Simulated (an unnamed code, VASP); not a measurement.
**One calculation of OsRh, two programs**

POSCAR

```
OsRh
1.0
    3.1522960000      0.0000000000      0.0000000000
    0.0000000000      3.1522960000      0.0000000000
    0.0000000000      0.0000000000      3.1522960000
Rh Os
1 1
Direct
    0.5000000000      0.5000000000      0.5000000000
    0.0000000000      0.0000000000      0.0000000000
```

Contents of INCAR.step1:

```
PREC = Accurate
ENCUT = 520
ISMEAR = -1
SIGMA = 0.1
LREAL = F
LASPH = T
NELM = 150
MAGMOM = 0 0 0 0 0 0
LSORBIT = T
GGA_COMPAT = F
LMAXMIX = 4
NBANDS = 35
GGA = PE
ALGO = Normal
EDIFF = 1E-4
LWAVE = T
LCHARG = F
```

The input INCAR.step2:

```
PREC = Accurate
ENCUT = 520
EDIFF = 1E-7
ISMEAR = -1
SIGMA = 0.1
LREAL = F
LASPH = T
NELM = 150
ALGO = Normal
ISIF = 2
LWAVE = F
LCHARG = F
MAGMOM = 0 0 0 0 0 0
LORBIT = 11
LSORBIT = T
GGA_COMPAT = F
LORBMOM = T
LMAXMIX = 4
METAGGA = R2SCAN
LMIXTAU = T
NBANDS = 35
ISTART = 1
```

File KPOINTS:

```
Automatic mesh
0
Gamma
  6 6 6
```

Input for the unnamed code:

```yaml
crystal:
  lattice:
    - [3.152296, 0.0, 0.0]
    - [0.0, 3.152296, 0.0]
    - [0.0, 0.0, 3.152296]
  atoms:
    - { symbol: Rh, position: [0.5, 0.5, 0.5] }
    - { symbol: Os, position: [0.0, 0.0, 0.0] }
  symmetry: { tolerance: 0.0003 }
kpoints:
  mp_grid: { grid: [6, 6, 6], shift: [0, 0, 0] }
magnetization:
  noncollinear: true
  spin_orbit: true
scf:
  occupations: { method: fermi_dirac }
hamiltonian:
  pseudopotentials: { kind: paw_fr }
  xc: r2scan
basis:
  ecutwfc: 500
  ecutrho_ratio: 4
output:
  forces: true
  stress: true
  eigenvalues: true
```

The cell was built by a generator and needn't be a form met in nature.

Alike in both runs: task single point; functional r2SCAN; k mesh 6 × 6 × 6; non-collinear spin, spin-orbit coupling.

|  | VASP | unnamed code |
| --- | --- | --- |
| version | VASP 6.6.1 | unnamed code |
| potentials or method | VASP PAW PBE potentials, release 64 (Rh_pv, Os) | PAW plane waves |
| plane-wave cutoff (eV) | 520 | 500 |
| occupations | fermi-dirac, width 0.1 eV | fermi-dirac |
| valence electrons in the cell | 23 | 33 |

|  | VASP | unnamed code | unnamed code less VASP |
| --- | --- | --- | --- |
| gap on the k mesh at the Fermi level (eV) | none | none | - |
| pressure (GPa) | -22.3 | -22.9 | -0.64 |
| net moment per atom (μB) | 0.00 | 0.00 | 0.000 |

A gap of «none» marks a metal or a gap that the smearing closes. The two sets of potentials don't hold the same shells in valence.

Caveats: so large a pressure means that the cell lies far from this level's equilibrium, or that cutoff or potentials fall short (VASP); the potentials were made for another functional, which shifts forces and pressure (VASP).
